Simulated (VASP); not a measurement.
Given:

```yaml
crystal:
  lattice:
    - [1.62689, 0.93929, 5.21199]
    - [-1.62689, 0.93929, 5.21199]
    - [0.00000, -1.87858, 5.21199]
  atoms:
    - { symbol: Co, position: [0.99949, 0.99949, 0.99949] }
    - { symbol: Co, position: [0.49950, 0.49950, 0.49950] }
    - { symbol: O, position: [0.37550, 0.37550, 0.37550] }
    - { symbol: O, position: [0.87553, 0.87553, 0.87553] }
```

All values below come from LDA (Ceperley-Alder, Perdew-Zunger), VASP's LDA PAW potentials (set 64) (plane waves; VASP). Numerical set-up: 400 eV cut-off, 8×8×8 Γ-centred mesh, Fermi-Dirac smearing of 0.050 eV, potentials Co O.

At this cut-off the stress carries a Pulay error, which pulls relaxed volumes low. The run has a ferromagnetic start (3 μB on each Co, none on O). Other spin orders were not tried in this run.

Problem. What does the run give for the cell moment, energy per atom (σ→0), pressure, largest force, band gap (on the k-mesh) with the smallest direct gap where there is one?

Solution. 
| Item | Value |
|---|---|
| band gap (on the k-mesh) | none (metal, semimetal or under 0.01 eV) |
| cell moment | 5.43 μB |
| energy per atom (σ→0) | -7.424 eV/atom |
| pressure | -24.66 GPa |
| largest force | 0.141 eV/Å |

Problem. Give the moment on each site (PAW-sphere projection).

Solution. 
| site | moment (μB) |
|---|---|
| Co1 | 2.33 |
| Co2 | 2.33 |
| O3 | 0.30 |
| O4 | 0.30 |

The absolute energy has meaning only against runs of the same code, potentials and settings.

The structure comes from a computed database's CoO entry, a slightly distorted zinc-blende form with tetrahedral Co rather than the usual rock-salt phase; how it stands against other phases isn't given here. The cell was not relaxed at this level.
